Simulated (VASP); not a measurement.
# DyAl2Si2 (P1) in VASP: further runs

Runs on DyAl2Si2. Level: PBE. Tasks: single point.

Everything below comes from runs of VASP 6.6.1. Logs are shortened: lines on timing, memory, paths and dates and some standing lists are left out, and cuts for length are marked.

## Step 1: The structure

The typed cell holds 5 atoms: a = 4.204 Å, b = 4.212 Å, c = 6.637 Å, α = 90.17°, β = 89.86°, γ = 119.91°.

The cell was built by a generator and needn't be a form met in nature.

## Step 2: Single point, PBE, collinear spin, typed start

Contents of INCAR:

```
SYSTEM = DyAl2Si2
PREC = Accurate ; ENCUT = 520
EDIFF = 1E-7 ; ISMEAR = -1
SIGMA = 0.1 ; LREAL = .FALSE.
LASPH = .TRUE. ; NELM = 150
ALGO = Normal ; ISIF = 2
LWAVE = .FALSE. ; LCHARG = .FALSE.
ISPIN = 2 ; MAGMOM = 0 0 4.6 0 0
LORBIT = 11 ; LMAXMIX = 6
GGA = PE ; NBANDS = 29
```

Contents of KPOINTS:

```
Automatic mesh
0
Gamma
  5 5 3
  0.5 0.5 0.5
```

Contents of POSCAR:

```
DyAl2Si2
1.0
    4.2035330000      0.0010780000      0.0050450000
   -2.1008330000      3.6502080000     -0.0062160000
    0.0079190000     -0.0066940000      6.6368940000
Si Dy Al
2 1 2
Direct
    0.3437860000      0.6434770000      0.2515910000
    0.6265520000      0.2716480000      0.7272510000
    0.9693310000      0.9660630000      0.0119000000
    0.3226020000      0.6482660000      0.6453440000
    0.6952110000      0.3594450000      0.3396850000
```

Potentials or basis: VASP PAW PBE potentials, release 64 (Si, Dy, Al).

Run with:

```console
cat potpaw_PBE.64/Si/POTCAR potpaw_PBE.64/Dy/POTCAR potpaw_PBE.64/Al/POTCAR > POTCAR
mpirun -np 1 vasp_std > vasp.out
```

OUTCAR:

```text
SYSTEM = DyAl2Si2
   PREC = Accurate
   ENCUT = 520
   EDIFF = 1E-7
   ISMEAR = -1
   LREAL = .FALSE.
   LASPH = .TRUE.
   NELM = 150
   ISIF = 2
   ISPIN = 2
   LORBIT = 11
   GGA = PE

 ion  position               nearest neighbor table
   1  0.344  0.643  0.252-   5 2.39   5 2.44   4 2.61   5 2.68   3 2.78   3 2.94   3 3.00
   2  0.627  0.272  0.727-   4 2.34   4 2.54   5 2.59   4 2.60   3 3.03   3 3.05   3 3.16
   3  0.969  0.966  0.012-   1 2.78   1 2.94   1 3.00   2 3.03   2 3.05   5 3.11   2 3.16   5 3.27
                             4 3.39   5 3.43   4 3.44
   4  0.323  0.648  0.645-   2 2.34   2 2.54   2 2.60   1 2.61   5 3.06   5 3.15   5 3.30   3 3.39
                             3 3.44
   5  0.695  0.359  0.340-   1 2.39   1 2.44   2 2.59   1 2.68   4 3.06   3 3.11   4 3.15   3 3.27
                             4 3.30   3 3.43

  LATTYP: Found a triclinic cell.
 ALAT       =     4.2115978412
 B/A-ratio  =     1.0004419514
 C/A-ratio  =     1.5758632117
 COS(alpha) =     0.0005565032
 COS(beta)  =     0.0029452645
 COS(gamma) =     0.5021324597

  Lattice vectors:

 A1 = (  -2.1008330000,   3.6502080000,  -0.0062160000)
 A2 = (   2.1027000000,   3.6512860000,  -0.0011710000)
 A3 = (  -0.0079190000,   0.0066940000,  -6.6368940000)

Analysis of symmetry for initial positions (statically):
=====================================================================
 Subroutine PRICEL returns:
 Original cell was already a primitive cell.

 Routine SETGRP: Setting up the symmetry group for a
 triclinic supercell.

 Subroutine GETGRP returns: Found  1 space group operations
 (whereof  1 operations were pure point group operations)
 out of a pool of  2 trial point group operations.

The static configuration has the point symmetry C_1 .

Analysis of symmetry for dynamics (positions and initial velocities):
=====================================================================
 Subroutine PRICEL returns:
 Original cell was already a primitive cell.

 Routine SETGRP: Setting up the symmetry group for a
 triclinic supercell.

 Subroutine GETGRP returns: Found  1 space group operations
 (whereof  1 operations were pure point group operations)
 out of a pool of  2 trial point group operations.

The dynamic configuration has the point symmetry C_1 .

Analysis of structural, dynamic, and magnetic symmetry:
=====================================================================
 Subroutine PRICEL returns:
 Original cell was already a primitive cell.

 Routine SETGRP: Setting up the symmetry group for a
 triclinic supercell.

 Subroutine GETGRP returns: Found  1 space group operations
 (whereof  1 operations were pure point group operations)
 out of a pool of  2 trial point group operations.

The overall configuration has the point symmetry C_1 .

 Subroutine INISYM returns: Found  1 space group operations
 (whereof  1 operations are pure point group operations),
 and found     1 'primitive' translations

----------------------------------------------------------------------------------------

                                     Primitive cell

  volume of cell :     101.8498

  direct lattice vectors                    reciprocal lattice vectors
     4.203533000  0.001078000  0.005045000     0.237860190  0.136897303 -0.000145734
    -2.100833000  3.650208000 -0.006216000    -0.000070578  0.273916841  0.000276358
     0.007919000 -0.006694000  6.636894000    -0.000180874  0.000152484  0.150673260

  length of vectors
     4.203536166  4.211597841  6.636902100     0.274441912  0.273916990  0.150673445

  position of ions in fractional coordinates (direct lattice)
     0.343786000  0.643477000  0.251591000
     0.626552000  0.271648000  0.727251000
     0.969331000  0.966063000  0.011900000
     0.322602000  0.648266000  0.645344000
     0.695211000  0.359445000  0.339685000

  ion indices of the primitive-cell ions
   primitive index   ion index
                 1           1
                 2           2
                 3           3
                 4           4
                 5           5

----------------------------------------------------------------------------------------

 KPOINTS: Automatic mesh

Automatic generation of k-mesh.
 Grid dimensions read from file:
 generate k-points for:    5    5    3

 Generating k-lattice:

  Cartesian coordinates                     Fractional coordinates (reciprocal lattice)
     0.047572038  0.027379461 -0.000029147     0.200000000 -0.000000000  0.000000000
    -0.000014116  0.054783368  0.000055272    -0.000000000  0.200000000  0.000000000
    -0.000060291  0.000050828  0.050224420     0.000000000 -0.000000000  0.333333333

  Length of vectors
     0.054888382  0.054783398  0.050224482

  Shift w.r.t. Gamma in fractional coordinates (k-lattice)
     0.500000000  0.500000000  0.500000000

 Subroutine IBZKPT returns following result:
 ===========================================

 Found     38 irreducible k-points:

 Following reciprocal coordinates:
            Coordinates               Weight
  0.100000  0.100000  0.166667      2.000000
  0.300000  0.100000  0.166667      2.000000
  0.500000  0.100000  0.166667      2.000000
 -0.300000  0.100000  0.166667      2.000000
 -0.100000  0.100000  0.166667      2.000000
  0.100000  0.300000  0.166667      2.000000
[... 16 lines left out ...]
  0.500000 -0.100000  0.166667      2.000000
 -0.300000 -0.100000  0.166667      2.000000
 [... further k-points ...]
   k-points           NKPTS =     38   k-points in BZ     NKDIM =     38   number of bands    NBANDS=     29
   number of dos      NEDOS =    301   number of ions     NIONS =      5
   total plane-waves  NPLWV =  51200
   dimension x,y,z NGX =    32 NGY =   32 NGZ =   50
   dimension x,y,z NGXF=    64 NGYF=   64 NGZF=  100
   ions per type =               2   1   2
   NGX,Y,Z   is equivalent  to a cutoff of  12.66, 12.63, 12.52 a.u.
   NGXF,Y,Z  is equivalent  to a cutoff of  25.31, 25.26, 25.05 a.u.
 SYSTEM =  DyAl2Si2
   PREC   = accura    normal or accurate (medium, high low for compatibility)
   ISTART =      0    job   : 0-new  1-cont  2-samecut
   ICHARG =      2    charge: 1-file 2-atom 10-const
   ISPIN  =      2    spin polarized calculation?
   LNONCOLLINEAR =      F non collinear calculations
   LSORBIT =      F    spin-orbit coupling
   LASPH  =      T    aspherical Exc in radial PAW
   ENCUT  =  520.0 eV  38.22 Ry    6.18 a.u.   7.82  7.83 12.34*2*pi/ulx,y,z
   NELM   =    150;   NELMIN=  2; NELMDL= -5     # of ELM steps
   EDIFF  = 0.1E-06   stopping-criterion for ELM
   LREAL  =      F    real-space projection
   EDIFFG = 0.1E-05   stopping-criterion for IOM
   NSW    =      0    number of steps for IOM
   IBRION =     -1    ionic relax: 0-MD 1-quasi-New 2-CG
   NFREE  =      0    steps in history (QN), initial steepest desc. (CG)
   ISIF   =      2    stress and relaxation
   ISYM   =      2    0-nonsym 1-usesym 2-fastsym
   POTIM  = 0.5000    time-step for ionic-motion
   TEBEG  =    0.0;   TEEND  =   0.0 temperature during run
   PSTRESS=    0.0 pullay stress
   NELECT =      34.0000    total number of electrons
   NUPDOWN=      -1.0000    fix difference up-down
   EMIN   =  10.00;   EMAX   =-10.00  energy-range for DOS
   EFERMI =   0.00;   METHOD = LEGACY
   ISMEAR =    -1;   SIGMA  =   0.10  broadening in eV -4-tet -1-fermi 0-gaus
   EFERMI_NEDOS =   21; number of points for ismear=-14 and -15
   IALGO  =     38    algorithm
   IMIX   =      4    mixing-type and parameters
     AMIX     =   0.40;   BMIX     =  1.00
     AMIX_MAG =   1.60;   BMIX_MAG =  1.00
  volume/ion in A,a.u.               =      20.37       137.46
  Fermi-wavevector in a.u.,A,eV,Ry     =   1.135659  2.146084 17.547713  1.289721
  Thomas-Fermi vector in A             =   2.272363
   LORBIT       =     11    0 simple, 1 ext, 2 COOP (PROOUT), +10 PAW based schemes
   GGA     = PE    functional components
   LHFCALC =     F    Hartree Fock is set to
   AEXX    =    0.0000 exact exchange contribution
   IVDW    =     0    specifies the selected vdW correction
   LEPSILON=     F    determine dielectric tensor
   LRPA    =     F    only Hartree local field effects (RPA)
 spin polarized calculation
  energy-cutoff  :      520.00
  volume of cell :      101.85
 maximum number of plane-waves:      2759
   NGX = 15   NGY = 15   NGZ = 25

 number of electron      33.9999995 magnetization       4.6202730

 Free energy of the ion-electron system (eV)
  ---------------------------------------------------
  ext. energy  EPLUGINS =         0.00000000
  ---------------------------------------------------
  free energy    TOTEN  =       -27.94885943 eV

  energy without entropy =      -27.77851794  energy(sigma->0) =      -27.86368868

 E-fermi :   5.8354     XC(G=0):  -9.9992

 val. band max:        5.8220139956   @ k =  -0.3000   0.3000   0.5000
 cond. band min:       5.8653834405   @ k =   0.3000   0.1000   0.1667
 fundamental gap:      0.0433694449
 Fermi energy:         5.8354059594

 spin component 1

 k-point     1 :       0.1000    0.1000    0.1667
  band No.  band energies     occupation
      1     -41.0633      1.00000
      2     -16.9864      1.00000
      3     -16.9197      1.00000
      4     -16.8777      1.00000
      5      -4.5800      1.00000
      6      -2.5511      1.00000
[... 21 lines left out ...]
     28      10.4318      0.00000
     29      11.0054      0.00000

 k-point     2 :       0.3000    0.1000    0.1667
  band No.  band energies     occupation
      1     -41.0611      1.00000
      2     -16.9963      1.00000
      3     -16.9637      1.00000
      4     -16.8969      1.00000
      5      -3.6529      1.00000
      6      -2.1477      1.00000
[... 696 lines left out ...]
 k-point    24 :      -0.3000   -0.1000    0.1667
  band No.  band energies     occupation
      1     -41.0611      1.00000
      2     -16.9964      1.00000
      3     -16.9636      1.00000
      4     -16.8969      1.00000
      5      -3.6646      1.00000
      6      -2.0616      1.00000
[... 21 lines left out ...]
     28      11.5032      0.00000
     29      12.1191      0.00000

 [... further k-points ...]

 spin component 2

 k-point     1 :       0.1000    0.1000    0.1667
  band No.  band energies     occupation
      1     -39.0057      1.00000
      2     -15.5474      1.00000
      3     -15.4694      1.00000
      4     -15.4185      1.00000
      5      -4.5624      1.00000
      6      -2.5139      1.00000
[... 21 lines left out ...]
     28      10.5531      0.00000
     29      11.2403      0.00000

 k-point     2 :       0.3000    0.1000    0.1667
  band No.  band energies     occupation
      1     -39.0029      1.00000
      2     -15.5663      1.00000
      3     -15.5165      1.00000
      4     -15.4428      1.00000
      5      -3.6323      1.00000
      6      -2.1292      1.00000
[... 696 lines left out ...]
 k-point    24 :      -0.3000   -0.1000    0.1667
  band No.  band energies     occupation
      1     -39.0029      1.00000
      2     -15.5664      1.00000
      3     -15.5165      1.00000
      4     -15.4428      1.00000
      5      -3.6451      1.00000
      6      -2.0372      1.00000
[... 21 lines left out ...]
     28      11.7130      0.00000
     29      12.3153      0.00000

 [... further k-points ...]
[... 5 lines left out ...]
  --------------------------------------------------------------------------------------
  -------------------------------------------------------------------------------------
  Total        0.7910197      1.3527509      0.4538746      0.0017647     -0.3431063     -0.3840296
  in kB       12.4433661     21.2798430      7.1398067      0.0277603     -5.3973335     -6.0410894
  external PRESSURE =      13.6210053 kB  Pullay stress =       0.0000000 kB

 VOLUME and BASIS-vectors are now :
 -----------------------------------------------------------------------------
  energy-cutoff  :      520.00
  volume of cell :      101.85
      direct lattice vectors                 reciprocal lattice vectors
     4.203533000  0.001078000  0.005045000     0.237860190  0.136897303 -0.000145734
    -2.100833000  3.650208000 -0.006216000    -0.000070578  0.273916841  0.000276358
     0.007919000 -0.006694000  6.636894000    -0.000180874  0.000152484  0.150673260

 POSITION                                       TOTAL-FORCE (eV/Angst)
 -----------------------------------------------------------------------------------
      0.09527      2.34751      1.66752        -0.835501      0.767868      0.254140
      2.06880      0.98738      4.82816         0.198385      1.522523      0.400284
      2.04517      3.52730      0.07786         0.594350      0.228962     -1.045545
     -0.00072      2.36233      4.28068        -0.180392     -1.315337     -0.336771
      2.16990      1.31052      2.25573         0.223158     -1.204016      0.727892
 -----------------------------------------------------------------------------------
    total drift:                                0.000597     -0.000533      0.000045

  FREE ENERGIE OF THE ION-ELECTRON SYSTEM (eV)
  ---------------------------------------------------
  free  energy   TOTEN  =       -27.9488594288 eV

  energy  without entropy=      -27.7785179409  energy(sigma->0) =      -27.86368868

 total charge

# of ion       s       p       d       f       tot
--------------------------------------------------
    1        0.767   0.974   0.000   0.000   1.741
    2        0.762   0.958   0.000   0.000   1.719
    3        2.084   5.851   0.549   9.296  17.779
    4        0.409   0.364   0.000   0.000   0.773
    5        0.406   0.372   0.000   0.000   0.778
--------------------------------------------------
tot          4.428   8.518   0.549   9.296  22.791

 magnetization (x)

# of ion       s       p       d       f       tot
--------------------------------------------------
    1       -0.004  -0.006   0.000   0.000  -0.010
    2       -0.003  -0.005   0.000   0.000  -0.008
    3        0.005  -0.057   0.045   4.544   4.537
    4       -0.001  -0.001   0.000   0.000  -0.002
    5       -0.002  -0.002   0.000   0.000  -0.004
--------------------------------------------------
tot         -0.006  -0.071   0.045   4.544   4.513
```

Wall time 14 min (1 thread of AMD EPYC 9R45 (Zen 5), shared host); peak memory 0.37 GiB.

Results:

| Item | Value |
| --- | --- |
| Free energy | -27.9489 eV |
| Pressure | 1.4 GPa |
| Largest force | 1.587 eV/Å |
| Band gap on the k mesh | none (metal or under the smearing width) |
| Net moment | 4.62 μB per cell |
| Site moments | Si -0.01; Dy +4.54; Al -0.00 μB |
| Valence electrons inside the program's atomic spheres | Si 1.74, 1.72; Dy 17.78; Al 0.77, 0.78 |

Forces on the atoms (eV/Å):
```
Si  -0.836  0.768  0.254
Si   0.198  1.523  0.400
Dy   0.594  0.229 -1.046
Al  -0.180 -1.315 -0.337
Al   0.223 -1.204  0.728
```

Caveat: the magnetic or orbital state may not be the lowest; spin-orbit coupling is left out, which moves the levels of the heavy elements; without U or exact exchange the f levels are misplaced, which can shift volumes; forces of over 1 eV/Å show positions far from the minimum, so gaps and moduli don't describe the material at rest. The state reached can hang on the start; a lower one may exist.

## Step 3: Single point, PBE, collinear spin, typed start

Contents of INCAR:

```
SYSTEM = DyAl2Si2
PREC     = Accurate       ! precision mode
ENCUT    = 520            ! plane-wave cutoff, eV
EDIFF    = 1E-6           ! SCF threshold, eV
ISMEAR   = 0              ! smearing method
SIGMA    = 0.1            ! smearing width, eV
LREAL    = .FALSE.        ! projectors in reciprocal space
LASPH    = .TRUE.         ! aspherical terms in the spheres
NELM     = 150            ! most SCF steps
ALGO     = Normal         ! electronic algorithm
ISIF     = 2              ! what is computed and relaxed
LWAVE    = .FALSE.        ! write WAVECAR
LCHARG   = .FALSE.        ! write CHGCAR
ISPIN    = 2              ! spin polarisation
MAGMOM   = 0 0 4.6 0 0    ! initial moments
LORBIT   = 11             ! projections on sites
LMAXMIX  = 6              ! l up to which the mixer works
GGA      = PE             ! functional
NBANDS   = 29             ! bands
```

KPOINTS is that of step 2.

POSCAR is that of step 2.

Potentials or basis: VASP PAW PBE potentials, release 64 (Si, Dy, Al).

Run with:

```console
cat potpaw_PBE.64/Si/POTCAR potpaw_PBE.64/Dy/POTCAR potpaw_PBE.64/Al/POTCAR > POTCAR
mpirun -np 1 vasp_std > vasp.out
```

Run time: 13 min. Hardware: 1 thread of AMD EPYC 9R45 (Zen 5), shared host; peak memory 0.37 GiB.

The run converged. Its results:

```yaml
Free_energy: -27.8634 eV
Pressure: 1.3 GPa
Largest_force: 1.589 eV/Å
Band_gap_on_the_k_mesh: none (metal or under the smearing width)
Net_moment: 4.61 μB per cell
Site_moments: Si -0.01; Dy +4.52; Al -0.00 μB
Valence_electrons_inside_the_program's_atomic_spheres: Si 1.74, 1.72; Dy 17.79; Al 0.77, 0.78
```

Forces in eV/Å, atoms in the order of the input:
```
Si  -0.840  0.772  0.245
Si   0.201  1.523  0.408
Dy   0.593  0.228 -1.051
Al  -0.178 -1.312 -0.335
Al   0.223 -1.211  0.734
```

Stress tensor (GPa, compression positive):
```
 1.07  0.00 -0.64
 0.00  2.02 -0.52
-0.64 -0.52  0.80
```

Levels at points of the mesh, in eV from the Fermi level:
Spin up:
```
           k point  band 17  band 18  band 19  band 20  band 21  band 22
(0.50, 0.50, 0.50)    -2.50    -1.31    -0.90    -0.35     0.40     1.57
```
Spin down:
| k point | band 11 | band 12 | band 13 | band 14 | band 15 | band 16 | band 17 | band 18 | band 19 | band 20 |
| --- | --- | --- | --- | --- | --- | --- | --- | --- | --- | --- |
| (0.50, 0.50, 0.50) | -1.46 | -0.93 | -0.30 | -0.20 | -0.04 | -0.01 | 0.16 | 0.95 | 0.96 | 1.02 |

Caveat: the magnetic or orbital state may not be the lowest; spin-orbit coupling is left out, which moves the levels of the heavy elements; without U or exact exchange the f levels are misplaced, which can shift volumes; forces of over 1 eV/Å show positions far from the minimum, so gaps and moduli don't describe the material at rest. The state reached can hang on the start; a lower one may exist.
